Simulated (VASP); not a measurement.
Input for VASP

POSCAR:
```
NiAl
1
    2.8900000000     0.0000000000     0.0000000000
    0.0000000000     2.8900000000     0.0000000000
    0.0000000000     0.0000000000     2.8900000000
Al Ni
1 1
Direct
  0.5000000000   0.5000000000   0.5000000000
  0.0000000000   0.0000000000   0.0000000000
```

KPOINTS:
```
Automatic mesh
0
Gamma
10 10 10
0 0 0
```

### INCAR
```
SYSTEM = NiAl
PREC = Accurate
ENCUT = 400
EDIFF = 1E-6
NELM = 100
ALGO = Normal
LREAL = .FALSE.
LASPH = .TRUE.
ISMEAR = 1
SIGMA = 0.1
GGA = PE
LMAXMIX = 4
LWAVE = .FALSE.
LCHARG = .FALSE.
ISIF = 2
LSORBIT = .TRUE.
MAGMOM = 0 0 0 0 0 0
GGA_COMPAT = .FALSE.
```

POTCAR, in this order: Al Ni (PBE.64 set). Program: vasp_std.

The run wrote:

**standard output**
```
 POSCAR found type information on POSCAR AlNi
 POSCAR found :  2 types and       2 ions
 Reading from existing POTCAR

 -----------------------------------------------------------------------------
|                                                                             |
|     EEEEEEE  RRRRRR   RRRRRR   OOOOOOO  RRRRRR      ###     ###     ###     |
|     E        R     R  R     R  O     O  R     R     ###     ###     ###     |
|     E        R     R  R     R  O     O  R     R     ###     ###     ###     |
|     EEEEE    RRRRRR   RRRRRR   O     O  RRRRRR       #       #       #      |
|     E        R   R    R   R    O     O  R   R                               |
|     E        R    R   R    R   O     O  R    R      ###     ###     ###     |
|     EEEEEEE  R     R  R     R  OOOOOOO  R     R     ###     ###     ###     |
|                                                                             |
|     ERROR: Noncollinear calculations require that VASP is compiled          |
|     without the flag -DNGXhalf and-DNGZhalf.                                |
|     You probably tried to run a noncollinear calculation                    |
|     (LNONCOLLINEAR=T) with the executable vasp_std. Use vasp_ncl            |
|     instead!                                                                |
|                                                                             |
|       ---->  I REFUSE TO CONTINUE WITH THIS SICK JOB ... BYE!!! <----       |
|                                                                             |
 -----------------------------------------------------------------------------
```

Task: From input and log, find the fault in this run and mend it.

Result: The cause: LSORBIT needs the non-collinear program vasp_ncl. VASP stops with an error: ERROR: Noncollinear calculations require that VASP is compiled without the flag -DNGXhalf and-DNGZhalf. You probably tried to run a noncollinear calculation (LNONCOLLINEAR=T) with the executable vasp_std. Use vasp_ncl instead! ----> I REFUSE TO CONTINUE WITH THIS SICK JOB ... BYE!!! <---- To mend it, run vasp_ncl.

The mended run (PBE GGA with spin-orbit coupling, plane waves, VASP's PBE PAW potentials (set 64)) converges, and its OSZICAR ends with
```
   1 F= -.10550929E+02 E0= -.10550894E+02  d E =-.103664E-03  mag=    -0.0000     0.0000     0.0000
```

The compound is NiAl in the CsCl type structure. The cell was not relaxed at this level. The non-collinear run started from zero moments and ended with none; no magnetic start was tried.
